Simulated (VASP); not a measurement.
OSZICAR of a VASP run on Se:

OSZICAR:
```
       N       E                     dE             d eps       ncg     rms           ort
SDA:   1    -0.804178404900E+00   -0.80418E+00    0.00000E+00     8   0.724E-02   0.000E+00
CGA:   2    -0.807022974704E+00   -0.28446E-02   -0.28556E-02     8   0.221E-02  -0.579E-04
SDA:   3    -0.829904741134E+00   -0.22882E-01   -0.22866E-01     8   0.155E+00   0.161E-03
CGA:   4    -0.864985721537E+00   -0.35081E-01   -0.44081E-01     8   0.157E+00   0.369E-01
CGA:   5    -0.927275333849E+00   -0.62290E-01   -0.62905E-01     8   0.852E-01   0.194E-02
CGA:   6    -0.949955933250E+00   -0.22681E-01   -0.22902E-01     8   0.227E-01   0.724E-03
CGA:   7    -0.958265670728E+00   -0.83097E-02   -0.83099E-02     8   0.783E-02  -0.123E-04
CGA:   8    -0.960639857419E+00   -0.23742E-02   -0.23738E-02     8   0.197E-02  -0.597E-05
CGA:   9    -0.961317400463E+00   -0.67754E-03   -0.67754E-03     8   0.598E-03  -0.378E-05
CGA:  10    -0.961516961782E+00   -0.19956E-03   -0.19955E-03     8   0.166E-03  -0.106E-05
CGA:  11    -0.961577559027E+00   -0.60597E-04   -0.60564E-04     8   0.516E-04   0.159E-05
CGA:  12    -0.961595596652E+00   -0.18038E-04   -0.18038E-04     8   0.142E-04   0.119E-05
CGA:  13    -0.961600963435E+00   -0.53668E-05   -0.53610E-05     8   0.407E-05   0.270E-06
CGA:  14    -0.961602522987E+00   -0.15596E-05   -0.15601E-05     8   0.127E-05  -0.126E-07
CGA:  15    -0.961603060062E+00   -0.53708E-06   -0.54000E-06     8   0.479E-06  -0.359E-07
   1 F= -.96160306E+00 E0= -.96160306E+00  d E =-.419897E-15  mag=     2.0000
```

**Question.** Which electronic solver shows in the log?

**Answer.** It is steepest descent (the opening step of the all-band solvers) and then all-band conjugate gradients (ALGO = All or Conjugate). The INCAR had ALGO = All.

**Question.** How was spin treated?

**Answer.** Collinear spin (ISPIN = 2): the summary line carries one mag value, 2.00 μB in the cell.

**Question.** Can the final energy be trusted as converged?

**Answer.** The calculation finished and met its thresholds. It stopped with EDIFF = 1E-6, NELM = 200 (RPBE GGA, plane waves, VASP's PBE PAW potentials (set 64)).

The cell is a free atom in a box. The total moment is imposed (NUPDOWN = 2): it is the triplet, which Hund's rule gives as the ground-state spin of a free Se atom.
